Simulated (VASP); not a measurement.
# Si (a cell with a defect) in VASP: a series of runs

Si (a cell with a defect) is run at these levels: PBE; tasks: single point.

All numbers are computed with VASP 6.6.1; they aren't measurements. Logs are shortened: lines on timing, memory, paths and dates and some standing lists are left out, and cuts for length are marked.

**1. The cell of the first run**

The cell holds a defect, 17 atoms: a = 7.679 Å, b = 7.679 Å, c = 7.679 Å, α = 60.00°, β = 60.00°, γ = 60.00°.

**2. Single point, PBE**

File INCAR:

```
PREC     = Accurate       # precision mode
ENCUT    = 520            # plane-wave cutoff, eV
EDIFF    = 1E-6           # SCF threshold, eV
ISMEAR   = -1             # smearing method
SIGMA    = 0.05           # smearing width, eV
LREAL    = Auto         
LASPH    = T              # aspherical terms in the spheres
NELM     = 60             # most SCF steps
ALGO     = Normal         # electronic algorithm
ISIF     = 2              # what is computed and relaxed
LWAVE    = F              # write WAVECAR
LCHARG   = F              # write CHGCAR
GGA      = PE             # functional
NBANDS   = 48             # bands
```

File KPOINTS:

```
Automatic mesh
0
Gamma
  2 2 2
```

File POSCAR:

```
Si
1.0
    0.0000000000      5.4300000000      5.4300000000
    5.4300000000      0.0000000000      5.4300000000
    5.4300000000      5.4300000000      0.0000000000
Si
17
Direct
   -0.0059944751     -0.0826427256      0.0730847145
    0.0990147330      0.1294198895      0.1682228361
   -0.0241528545     -0.0075782689      0.5343370166
    0.1068876611      0.0894475138      0.6779926335
   -0.0095948435      0.5106813996     -0.0025230203
    0.1650736648      0.5372283610      0.1498250460
   -0.0124125230      0.5111418048      0.4983241252
    0.1369797422      0.6018600368      0.6338674033
    0.4837016575     -0.0113075506      0.0285451197
    0.6381123389      0.1206906077      0.1448895028
    0.4666482505      0.0126151013      0.5124493554
    0.6056537753      0.1125598527      0.6454327808
    0.5362062615      0.4910497238     -0.0212891344
    0.6106813996      0.6231860037      0.1334990792
    0.5242265193      0.4836556169      0.4922007366
    0.6078268877      0.6541988950      0.6221178637
    0.9475414365      0.2982044199      0.9006906077
```

Potentials or basis: VASP PAW PBE potentials, release 64 (Si).

Run with:

```console
cat potpaw_PBE.64/Si/POTCAR > POTCAR
mpirun -np 1 vasp_std > vasp.out
```

OUTCAR:

```text
PREC = Accurate
   ENCUT = 520
   EDIFF = 1E-6
   ISMEAR = -1
   LREAL = Auto
   LASPH = T
   NELM = 60
   ISIF = 2
   GGA = PE

 ion  position               nearest neighbor table
   1  0.994  0.917  0.073-  10 2.30   6 2.41  17 2.45   4 2.49   2 2.63
   2  0.099  0.129  0.168-   3 2.30  17 2.34   5 2.41   9 2.42   1 2.63
   3  0.976  0.992  0.534-   2 2.30  12 2.32   4 2.34   8 2.46
   4  0.107  0.089  0.678-  11 2.28   3 2.34  17 2.38   1 2.49   7 2.66
   5  0.990  0.511  0.997-   8 2.29   6 2.30  17 2.31  14 2.38   2 2.41
   6  0.165  0.537  0.150-   7 2.27   5 2.30  13 2.38   1 2.41
   7  0.988  0.511  0.498-   6 2.27   8 2.37  16 2.38  17 2.61   4 2.66
   8  0.137  0.602  0.634-   5 2.29   7 2.37  15 2.43   3 2.46  17 2.72
   9  0.484  0.989  0.029-  14 2.29  12 2.40   2 2.42  10 2.53
  10  0.638  0.121  0.145-   1 2.30  11 2.33  13 2.34   9 2.53  17 2.69
  11  0.467  0.013  0.512-  16 2.25   4 2.28  10 2.33  12 2.34
  12  0.606  0.113  0.645-   3 2.32  11 2.34  15 2.34   9 2.40
  13  0.536  0.491  0.979-  16 2.26  14 2.29  10 2.34   6 2.38  17 2.62
  14  0.611  0.623  0.133-  15 2.26  13 2.29   9 2.29   5 2.38  17 3.08
  15  0.524  0.484  0.492-  14 2.26  12 2.34   8 2.43  16 2.43
  16  0.608  0.654  0.622-  11 2.25  13 2.26   7 2.38  15 2.43
  17  0.948  0.298  0.901-   5 2.31   2 2.34   4 2.38   1 2.45   7 2.61  13 2.62  10 2.69   8 2.72
                            14 3.08

  LATTYP: Found a face centered cubic cell.
 ALAT       =    10.8600000000

  Lattice vectors:

 A1 = (   0.0000000000,   5.4300000000,   5.4300000000)
 A2 = (   5.4300000000,   0.0000000000,   5.4300000000)
 A3 = (   5.4300000000,   5.4300000000,   0.0000000000)

Analysis of symmetry for initial positions (statically):
=====================================================================
 Subroutine PRICEL returns:
 Original cell was already a primitive cell.

 Routine SETGRP: Setting up the symmetry group for a
 face centered cubic supercell.

 Subroutine GETGRP returns: Found  1 space group operations
 (whereof  1 operations were pure point group operations)
 out of a pool of 48 trial point group operations.

The static configuration has the point symmetry C_1 .

Analysis of symmetry for dynamics (positions and initial velocities):
=====================================================================
 Subroutine PRICEL returns:
 Original cell was already a primitive cell.

 Routine SETGRP: Setting up the symmetry group for a
 face centered cubic supercell.

 Subroutine GETGRP returns: Found  1 space group operations
 (whereof  1 operations were pure point group operations)
 out of a pool of 48 trial point group operations.

The dynamic configuration has the point symmetry C_1 .

 Subroutine INISYM returns: Found  1 space group operations
 (whereof  1 operations are pure point group operations),
 and found     1 'primitive' translations

----------------------------------------------------------------------------------------

                                     Primitive cell

  volume of cell :     320.2060

  direct lattice vectors                    reciprocal lattice vectors
     0.000000000  5.430000000  5.430000000    -0.092081031  0.092081031  0.092081031
     5.430000000  0.000000000  5.430000000     0.092081031 -0.092081031  0.092081031
     5.430000000  5.430000000  0.000000000     0.092081031  0.092081031 -0.092081031

  length of vectors
     7.679179644  7.679179644  7.679179644     0.159489025  0.159489025  0.159489025

  position of ions in fractional coordinates (direct lattice)
     0.994005525  0.917357274  0.073084714
     0.099014733  0.129419889  0.168222836
     0.975847145  0.992421731  0.534337017
     0.106887661  0.089447514  0.677992633
     0.990405157  0.510681400  0.997476980
     0.165073665  0.537228361  0.149825046
[... 9 lines left out ...]
     0.607826888  0.654198895  0.622117864
     0.947541437  0.298204420  0.900690608

  ion indices of the primitive-cell ions
   primitive index   ion index
                 1           1
                 2           2
                 3           3
                 4           4
                 5           5
                 6           6
[... 9 lines left out ...]
                16          16
                17          17

----------------------------------------------------------------------------------------

 KPOINTS: Automatic mesh

Automatic generation of k-mesh.
 Grid dimensions read from file:
 generate k-points for:    2    2    2

 Generating k-lattice:

  Cartesian coordinates                     Fractional coordinates (reciprocal lattice)
    -0.046040516  0.046040516  0.046040516     0.500000000  0.000000000  0.000000000
     0.046040516 -0.046040516  0.046040516     0.000000000  0.500000000  0.000000000
     0.046040516  0.046040516 -0.046040516     0.000000000  0.000000000  0.500000000

  Length of vectors
     0.079744512  0.079744512  0.079744512

  Shift w.r.t. Gamma in fractional coordinates (k-lattice)
     0.000000000  0.000000000  0.000000000

 Subroutine IBZKPT returns following result:
 ===========================================

 Found      8 irreducible k-points:

 Following reciprocal coordinates:
            Coordinates               Weight
  0.000000  0.000000  0.000000      1.000000
  0.500000  0.000000  0.000000      1.000000
  0.000000  0.500000  0.000000      1.000000
  0.000000  0.000000  0.500000      1.000000
  0.500000  0.500000  0.500000      1.000000
  0.500000  0.500000  0.000000      1.000000
  0.000000  0.500000  0.500000      1.000000
  0.500000  0.000000  0.500000      1.000000
   k-points           NKPTS =      8   k-points in BZ     NKDIM =      8   number of bands    NBANDS=     48
   number of dos      NEDOS =    301   number of ions     NIONS =     17
   total plane-waves  NPLWV = 216000
   dimension x,y,z NGX =    60 NGY =   60 NGZ =   60
   dimension x,y,z NGXF=   120 NGYF=  120 NGZF=  120
   ions per type =              17
   NGX,Y,Z   is equivalent  to a cutoff of  12.99, 12.99, 12.99 a.u.
   NGXF,Y,Z  is equivalent  to a cutoff of  25.98, 25.98, 25.98 a.u.
 SYSTEM =  unknown system
   PREC   = accura    normal or accurate (medium, high low for compatibility)
   ISTART =      0    job   : 0-new  1-cont  2-samecut
   ICHARG =      2    charge: 1-file 2-atom 10-const
   ISPIN  =      1    spin polarized calculation?
   LNONCOLLINEAR =      F non collinear calculations
   LSORBIT =      F    spin-orbit coupling
   LASPH  =      T    aspherical Exc in radial PAW
   ENCUT  =  520.0 eV  38.22 Ry    6.18 a.u.  14.28 14.28 14.28*2*pi/ulx,y,z
   NELM   =     60;   NELMIN=  2; NELMDL= -5     # of ELM steps
   EDIFF  = 0.1E-05   stopping-criterion for ELM
   LREAL  =      T    real-space projection
   EDIFFG = 0.1E-04   stopping-criterion for IOM
   NSW    =      0    number of steps for IOM
   IBRION =     -1    ionic relax: 0-MD 1-quasi-New 2-CG
   NFREE  =      0    steps in history (QN), initial steepest desc. (CG)
   ISIF   =      2    stress and relaxation
   ISYM   =      2    0-nonsym 1-usesym 2-fastsym
   POTIM  = 0.5000    time-step for ionic-motion
   TEBEG  =    0.0;   TEEND  =   0.0 temperature during run
   PSTRESS=    0.0 pullay stress
   NELECT =      68.0000    total number of electrons
   NUPDOWN=      -1.0000    fix difference up-down
   EMIN   =  10.00;   EMAX   =-10.00  energy-range for DOS
   EFERMI =   0.00;   METHOD = LEGACY
   ISMEAR =    -1;   SIGMA  =   0.05  broadening in eV -4-tet -1-fermi 0-gaus
   EFERMI_NEDOS =   21; number of points for ismear=-14 and -15
   IALGO  =     38    algorithm
   IMIX   =      4    mixing-type and parameters
     AMIX     =   0.40;   BMIX     =  1.00
     AMIX_MAG =   1.60;   BMIX_MAG =  1.00
  volume/ion in A,a.u.               =      18.84       127.11
  Fermi-wavevector in a.u.,A,eV,Ry     =   0.976715  1.845724 12.979587  0.953973
  Thomas-Fermi vector in A             =   2.107356
   LORBIT       =      0    0 simple, 1 ext, 2 COOP (PROOUT), +10 PAW based schemes
   GGA     = PE    functional components
   LHFCALC =     F    Hartree Fock is set to
   AEXX    =    0.0000 exact exchange contribution
   IVDW    =     0    specifies the selected vdW correction
   LEPSILON=     F    determine dielectric tensor
   LRPA    =     F    only Hartree local field effects (RPA)
 non-spin polarized calculation
  energy-cutoff  :      520.00
  volume of cell :      320.21
 maximum number of plane-waves:      8646
 NGX is ok and might be reduce to    60
   NGX = 29   NGY = 29   NGZ = 29

 number of electron      68.0000000 magnetization

 Free energy of the ion-electron system (eV)
  ---------------------------------------------------
  ext. energy  EPLUGINS =         0.00000000
  ---------------------------------------------------
  free energy    TOTEN  =       -86.55741911 eV

  energy without entropy =      -86.48572470  energy(sigma->0) =      -86.52157190

 E-fermi :   6.7724     XC(G=0):  -9.7045

 val. band max:        6.7612441429   @ k =   0.0000   0.5000   0.5000
 cond. band min:       6.7726889728   @ k =   0.0000   0.0000   0.0000
 fundamental gap:      0.0114448298
 Fermi energy:         6.7723907099

 k-point     1 :       0.0000    0.0000    0.0000
  band No.  band energies     occupation
      1      -6.3243      2.00000
      2      -4.0146      2.00000
      3      -3.7847      2.00000
      4      -3.5051      2.00000
      5      -3.3618      2.00000
      6      -2.7380      2.00000
[... 38 lines left out ...]
     45       8.4741      0.00000
     46       8.9172      0.00000

 k-point     2 :       0.5000    0.0000    0.0000
  band No.  band energies     occupation
      1      -5.9513      2.00000
      2      -4.9352      2.00000
      3      -3.6458      2.00000
      4      -3.5140      2.00000
      5      -3.2531      2.00000
      6      -3.1121      2.00000
[... 38 lines left out ...]
     45       9.8446      0.00000
     46      10.0040      0.00000

 k-point     3 :       0.0000    0.5000    0.0000
  band No.  band energies     occupation
      1      -5.9158      2.00000
      2      -4.9979      2.00000
      3      -3.6323      2.00000
      4      -3.5561      2.00000
      5      -3.2664      2.00000
      6      -3.0568      2.00000
[... 38 lines left out ...]
     45       9.6593      0.00000
     46       9.7341      0.00000

 k-point     4 :       0.0000    0.0000    0.5000
  band No.  band energies     occupation
      1      -5.9222      2.00000
      2      -4.9505      2.00000
      3      -3.6533      2.00000
      4      -3.6183      2.00000
      5      -3.3352      2.00000
      6      -3.0076      2.00000
[... 38 lines left out ...]
     45       9.7412      0.00000
     46      10.0231      0.00000

 k-point     5 :       0.5000    0.5000    0.5000
  band No.  band energies     occupation
      1      -5.9192      2.00000
      2      -5.0014      2.00000
      3      -3.7816      2.00000
      4      -3.3396      2.00000
      5      -3.2668      2.00000
      6      -3.0902      2.00000
[... 38 lines left out ...]
     45       9.6737      0.00000
     46      10.0360      0.00000

 k-point     6 :       0.5000    0.5000    0.0000
  band No.  band energies     occupation
      1      -5.7917      2.00000
      2      -4.7550      2.00000
      3      -4.1214      2.00000
      4      -3.9358      2.00000
      5      -3.7896      2.00000
      6      -3.4818      2.00000
[... 38 lines left out ...]
     45      10.1932      0.00000
     46      10.2895      0.00000

 k-point     7 :       0.0000    0.5000    0.5000
  band No.  band energies     occupation
      1      -5.7916      2.00000
      2      -4.7587      2.00000
      3      -4.1273      2.00000
      4      -3.9293      2.00000
      5      -3.7261      2.00000
      6      -3.5679      2.00000
[... 38 lines left out ...]
     45      10.1125      0.00000
     46      10.1940      0.00000

 k-point     8 :       0.5000    0.0000    0.5000
  band No.  band energies     occupation
      1      -5.8081      2.00000
      2      -4.6880      2.00000
      3      -4.1282      2.00000
      4      -3.9084      2.00000
      5      -3.7995      2.00000
      6      -3.5909      2.00000
[... 38 lines left out ...]
     45      10.2906      0.00000
     46      10.3444      0.00000
 [bands above 46 left out]

------------------------ aborting loop because EDIFF is reached ----------------------------------------

  FORCE on cell =-STRESS in cart. coord.  units (eV):
  Direction    XX          YY          ZZ          XY          YZ          ZX
  --------------------------------------------------------------------------------------
  -------------------------------------------------------------------------------------
  Total        9.8745657     10.0689524      8.2078678      2.4343864     -2.7523598     -1.2764185
  in kB       49.4082077     50.3808379     41.0687467     12.1806539    -13.7716602     -6.3866657
  external PRESSURE =      46.9525975 kB  Pullay stress =       0.0000000 kB

 VOLUME and BASIS-vectors are now :
 -----------------------------------------------------------------------------
  energy-cutoff  :      520.00
  volume of cell :      320.21
      direct lattice vectors                 reciprocal lattice vectors
     0.000000000  5.430000000  5.430000000    -0.092081031  0.092081031  0.092081031
     5.430000000  0.000000000  5.430000000     0.092081031 -0.092081031  0.092081031
     5.430000000  5.430000000  0.000000000     0.092081031  0.092081031 -0.092081031

 POSITION                                       TOTAL-FORCE (eV/Angst)
 -----------------------------------------------------------------------------------
      5.37810      5.79430     10.37870        -0.192984      0.746941      0.597818
      1.61620      1.45110      1.24040        -1.164557      0.947925      0.156652
      8.29030      8.20030     10.68770        -0.491842      0.526747     -0.661151
      4.16720      4.26190      1.06610         0.418483     -0.632154     -0.004472
      8.18930     10.79420      8.15090         1.262112      0.430141      0.139309
      3.73070      1.70990      3.81350         0.110329     -0.364654      0.774885
[... 9 lines left out ...]
      6.93040      6.67860      6.85280        -1.933383     -0.021937     -0.242768
      6.51000     10.03590      6.76440        -0.679675     -1.276073     -0.315415
 -----------------------------------------------------------------------------------
    total drift:                               -0.003379     -0.000549      0.005318

  FREE ENERGIE OF THE ION-ELECTRON SYSTEM (eV)
  ---------------------------------------------------
  free  energy   TOTEN  =       -86.5574191087 eV

  energy  without entropy=      -86.4857247011  energy(sigma->0) =      -86.52157190
```

Run time: 3.5 min. Hardware: 1 thread of Intel Xeon Platinum 8259CL at 2.50GHz (Skylake/Cascade Lake), shared host; peak memory 0.46 GiB.

Results:

- Free energy: -86.5574 eV
- Pressure: 4.7 GPa
- Largest force: 1.949 eV/Å
- Band gap on the k mesh: zero (band 34 reaches 6.85 eV, above the bottom of band 35 at 6.59 eV)

Forces in eV/Å, atoms in the order of the input:
```
Si  -0.193  0.747  0.598
Si  -1.165  0.948  0.157
Si  -0.492  0.527 -0.661
Si   0.418 -0.632 -0.004
Si   1.262  0.430  0.139
Si   0.110 -0.365  0.775
Si   0.393  0.580 -0.780
Si  -0.298 -0.674  1.219
Si   0.977 -0.377  0.942
Si  -0.657 -1.150 -1.428
Si   0.261  0.087  0.876
Si   0.508  0.365 -0.227
Si   0.251  0.355 -0.973
Si  -0.212  0.135  0.691
Si   1.449  0.322 -0.765
Si  -1.933 -0.022 -0.243
Si  -0.680 -1.276 -0.315
```

Stress tensor (GPa, compression positive):
```
 4.94  1.22 -0.64
 1.22  5.04 -1.38
-0.64 -1.38  4.11
```

Levels at points of the mesh, in eV from the Fermi level:
```csv
k point,band 30,band 31,band 32,band 33,band 34,band 35,band 36,band 37,band 38,band 39
"(0.00, 0.00, 0.00)",-1.37,-0.85,-0.80,-0.63,-0.40,-0.18,0.00,0.14,0.37,0.57
"(0.50, 0.00, 0.00)",-1.55,-1.48,-1.04,-0.73,-0.09,0.10,0.43,0.81,1.03,1.27
"(0.00, 0.50, 0.00)",-1.47,-1.31,-1.15,-0.97,-0.04,0.24,0.79,0.88,0.92,1.35
"(0.00, 0.00, 0.50)",-1.27,-1.23,-1.12,-1.02,-0.03,0.15,0.75,0.85,1.19,1.29
"(0.50, 0.50, 0.50)",-1.59,-1.38,-1.08,-0.70,-0.26,-0.05,0.54,0.81,0.94,1.09
"(0.50, 0.50, 0.00)",-1.80,-1.74,-1.53,-0.63,-0.03,0.46,1.24,1.38,1.44,1.83
"(0.00, 0.50, 0.50)",-1.88,-1.79,-1.46,-0.85,-0.01,0.40,1.07,1.24,1.59,2.02
"(0.50, 0.00, 0.50)",-1.90,-1.71,-1.62,-0.70,0.08,0.47,1.11,1.27,1.44,1.77
```

Caveat: the k points lie up to 0.50 Å⁻¹ apart.

(Continued in part 2 of 2.)
